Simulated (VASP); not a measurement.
OSZICAR of a VASP run on PtP (relaxed from the zinc blende structure, space group F-43m):

File OSZICAR:
```
       N       E                     dE             d eps       ncg     rms          rms(c)
DAV:   1     0.480769040955E+02    0.48077E+02   -0.57734E+03  1090   0.917E+02
DAV:   2    -0.116308915646E+02   -0.59708E+02   -0.55871E+02  1242   0.186E+02
DAV:   3    -0.135776526890E+02   -0.19468E+01   -0.19098E+01  1257   0.341E+01
DAV:   4    -0.136008263941E+02   -0.23174E-01   -0.23130E-01  1191   0.428E+00
DAV:   5    -0.136012551503E+02   -0.42876E-03   -0.42870E-03  1277   0.570E-01    0.101E+01
DAV:   6    -0.130519931192E+02    0.54926E+00   -0.47163E+00  1067   0.196E+01    0.491E+00
DAV:   7    -0.129434683625E+02    0.10852E+00   -0.49049E-01  1061   0.717E+00    0.300E+00
DAV:   8    -0.129242816589E+02    0.19187E-01   -0.52895E-02  1085   0.171E+00    0.424E-01
DAV:   9    -0.129227469540E+02    0.15347E-02   -0.39929E-03  1189   0.554E-01    0.271E-01
DAV:  10    -0.129225983408E+02    0.14861E-03   -0.11124E-03  1112   0.213E-01    0.412E-02
DAV:  11    -0.129226048884E+02   -0.65476E-05   -0.36130E-05  1217   0.539E-02    0.164E-02
DAV:  12    -0.129226054400E+02   -0.55164E-06   -0.75975E-06  1139   0.244E-02
   1 F= -.12922605E+02 E0= -.12922710E+02  d E =-.129226E+02
       N       E                     dE             d eps       ncg     rms          rms(c)
DAV:   1    -0.287917384977E+02   -0.15869E+02   -0.29466E+02  1055   0.189E+02    0.494E+01
DAV:   2    -0.135994257600E+02    0.15192E+02   -0.55216E+01  1061   0.721E+01    0.125E+01
DAV:   3    -0.128216151290E+02    0.77781E+00   -0.14510E+00  1192   0.120E+01    0.540E+00
DAV:   4    -0.125445646274E+02    0.27705E+00   -0.10547E+00  1085   0.795E+00    0.241E+00
DAV:   5    -0.125477928421E+02   -0.32282E-02   -0.32225E-02  1163   0.149E+00    0.171E+00
DAV:   6    -0.125527470169E+02   -0.49542E-02   -0.12026E-02  1193   0.765E-01    0.110E-01
DAV:   7    -0.125526496526E+02    0.97364E-04   -0.37269E-04  1163   0.182E-01    0.813E-02
DAV:   8    -0.125526865083E+02   -0.36856E-04   -0.19625E-05  1230   0.383E-02    0.118E-02
DAV:   9    -0.125526871102E+02   -0.60185E-06   -0.32137E-06  1166   0.133E-02
   2 F= -.12552687E+02 E0= -.12552318E+02  d E =0.369918E+00
       N       E                     dE             d eps       ncg     rms          rms(c)
DAV:   1    -0.182824323731E+02   -0.57297E+01   -0.88853E+01  1043   0.102E+02    0.170E+01
DAV:   2    -0.136974036367E+02    0.45850E+01   -0.20088E+01  1058   0.505E+01    0.100E+01
DAV:   3    -0.134603480061E+02    0.23706E+00   -0.61502E-01  1103   0.762E+00    0.666E+00
DAV:   4    -0.133685203872E+02    0.91828E-01   -0.48137E-01  1062   0.439E+00    0.140E+00
DAV:   5    -0.133631509830E+02    0.53694E-02   -0.37756E-02  1079   0.133E+00    0.114E+00
DAV:   6    -0.133632353736E+02   -0.84391E-04   -0.48081E-03  1174   0.657E-01    0.219E-01
DAV:   7    -0.133632977637E+02   -0.62390E-04   -0.35070E-04  1213   0.187E-01    0.114E-01
DAV:   8    -0.133632791481E+02    0.18616E-04   -0.39943E-05  1148   0.661E-02    0.284E-02
DAV:   9    -0.133632796398E+02   -0.49167E-06   -0.20165E-06   815   0.125E-02
   3 F= -.13363280E+02 E0= -.13363135E+02  d E =-.440674E+00
       N       E                     dE             d eps       ncg     rms          rms(c)
DAV:   1    -0.133686348839E+02   -0.53557E-02   -0.75384E-02  1043   0.299E+00    0.424E-01
DAV:   2    -0.133646503741E+02    0.39845E-02   -0.20496E-02  1046   0.151E+00    0.136E-01
DAV:   3    -0.133643369358E+02    0.31344E-03   -0.78437E-04  1075   0.290E-01    0.798E-02
DAV:   4    -0.133642729369E+02    0.63999E-04   -0.41302E-04  1043   0.129E-01    0.324E-02
DAV:   5    -0.133642704450E+02    0.24919E-05   -0.22911E-05  1102   0.369E-02    0.235E-02
DAV:   6    -0.133642730393E+02   -0.25943E-05   -0.32825E-06  1181   0.147E-02    0.292E-03
DAV:   7    -0.133642731629E+02   -0.12354E-06   -0.35127E-07   523   0.559E-03
   4 F= -.13364273E+02 E0= -.13364089E+02  d E =-.441668E+00
       N       E                     dE             d eps       ncg     rms          rms(c)
DAV:   1    -0.133658942567E+02   -0.16212E-02   -0.27540E-02  1043   0.181E+00    0.256E-01
DAV:   2    -0.133644396866E+02    0.14546E-02   -0.74360E-03  1046   0.912E-01    0.823E-02
DAV:   3    -0.133643273346E+02    0.11235E-03   -0.28014E-04  1075   0.173E-01    0.486E-02
DAV:   4    -0.133643046288E+02    0.22706E-04   -0.14948E-04  1046   0.779E-02    0.196E-02
DAV:   5    -0.133643039017E+02    0.72718E-06   -0.84477E-06  1114   0.224E-02
   5 F= -.13364304E+02 E0= -.13364096E+02  d E =-.441698E+00
       N       E                     dE             d eps       ncg     rms          rms(c)
DAV:   1    -0.133659722101E+02   -0.16676E-02   -0.29397E-02  1043   0.187E+00    0.263E-01
DAV:   2    -0.133644165141E+02    0.15557E-02   -0.79505E-03  1046   0.945E-01    0.874E-02
DAV:   3    -0.133642941999E+02    0.12231E-03   -0.30001E-04  1075   0.179E-01    0.519E-02
DAV:   4    -0.133642660654E+02    0.28134E-04   -0.16030E-04  1043   0.808E-02    0.205E-02
DAV:   5    -0.133642644014E+02    0.16640E-05   -0.94739E-06  1073   0.235E-02    0.146E-02
DAV:   6    -0.133642638984E+02    0.50307E-06   -0.12919E-06   735   0.956E-03
   6 F= -.13364264E+02 E0= -.13364081E+02  d E =0.400033E-04
       N       E                     dE             d eps       ncg     rms          rms(c)
DAV:   1    -0.133649517090E+02   -0.68731E-03   -0.10544E-02  1043   0.112E+00    0.158E-01
DAV:   2    -0.133643950055E+02    0.55670E-03   -0.28530E-03  1046   0.565E-01    0.512E-02
DAV:   3    -0.133643521449E+02    0.42861E-04   -0.10757E-04  1075   0.108E-01    0.302E-02
DAV:   4    -0.133643437361E+02    0.84088E-05   -0.57094E-05  1043   0.481E-02    0.121E-02
DAV:   5    -0.133643435436E+02    0.19252E-06   -0.32048E-06  1009   0.139E-02
   7 F= -.13364344E+02 E0= -.13364145E+02  d E =-.396419E-04
```

Question: Which electronic solver shows in the log?

Answer: It is blocked Davidson (ALGO = Normal, or the opening steps of other solvers). The INCAR had ALGO = Normal.

Question: Can the final energy be trusted as converged?

Answer: The run converged. It stopped with EDIFF = 1E-6, NELM = 100, NSW = 60 and EDIFFG = -0.01 after 7 ionic steps (PBEsol GGA, plane waves, VASP's PBE PAW potentials (set 64)). Energy and stress use the plane-wave basis of the starting cell.

The structure was generated: PtP was put into the zinc blende type (F-43m), which need not be its known phase. This run relaxes it. Symmetry was kept, so distortions that lower it aren't found. The electron count is odd and the run is not spin-polarised, which forces a metal.
